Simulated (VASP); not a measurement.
Here is the system:

```xyz
5
Lattice="10.3331 -2.1924 0.0100 10.3331 2.1924 0.0100 9.8643 0.0000 3.7783" Properties=species:S:1:pos:R:3 pbc="T T T"
Bi    12.1800     0.0000     1.5153
Bi    18.3505     0.0000     2.2829
Te     0.0000     0.0000     0.0000
Te     6.4667     0.0000     0.8045
Te    24.0638     0.0000     2.9937
```

These are AM05 GGA, VASP's PBE PAW potentials (set 64) (plane waves; VASP) values and carry that method's errors. Settings: 520 eV cut-off, 7×7×7 Γ-centred mesh, tetrahedra with Blöchl corrections, potentials Bi_d Te.

Without a dispersion term in the relaxation, distances and binding between the weakly bound layers, chains or molecules are unreliable, and so is what depends on them. Unless said otherwise, spin-orbit coupling is left out, though it shifts the bands of the heavy elements here.

Question: Tabulate the total density of states (states/eV per cell) against energy (eV; zero at the valence-band maximum or, without a gap, the Fermi level).

Answer: 
(E (eV), DOS (states/eV)): (-9.91, 2.62); (-9.71, 3.62); (-9.42, 1.90); (-9.22, 1.35); (-9.02, 0.97); (-8.73, 0.64); (-8.53, 0.58); (-8.33, 0.49); (-8.04, 0.20); (-7.84, 0.02); (-7.54, 0.00); (-7.35, 0.00); (-7.15, 0.00); (-6.85, 0.00); (-6.66, 0.00); (-6.46, 0.00); (-6.17, 0.00); (-5.97, 0.00); (-5.77, 0.00); (-5.48, 0.00); (-5.28, 0.00); (-5.08, 0.41); (-4.79, 2.32); (-4.59, 2.45); (-4.29, 1.60); (-4.10, 2.61); (-3.90, 4.32); (-3.60, 4.48); (-3.41, 5.13); (-3.21, 5.39); (-2.91, 3.47); (-2.72, 4.58); (-2.52, 5.92); (-2.22, 4.50); (-2.03, 3.14); (-1.83, 2.94); (-1.54, 3.28); (-1.34, 3.45); (-1.04, 6.13); (-0.85, 7.97); (-0.65, 4.93); (-0.35, 0.68); (-0.16, 0.05); (0.04, 0.00); (0.34, 0.00); (0.53, 0.03); (0.73, 0.66); (1.03, 2.55); (1.22, 4.95); (1.42, 5.80); (1.72, 4.32); (1.91, 3.44); (2.21, 2.99); (2.41, 2.15); (2.60, 1.36); (2.90, 2.50); (3.09, 1.34); (3.29, 0.88); (3.59, 0.21); (3.78, 0.00)
Within 2 eV below the valence-band maximum the largest weight inside VASP's projection spheres is Te p.

The compound is Bi2Te3 in the tetradymite structure. It was relaxed first.
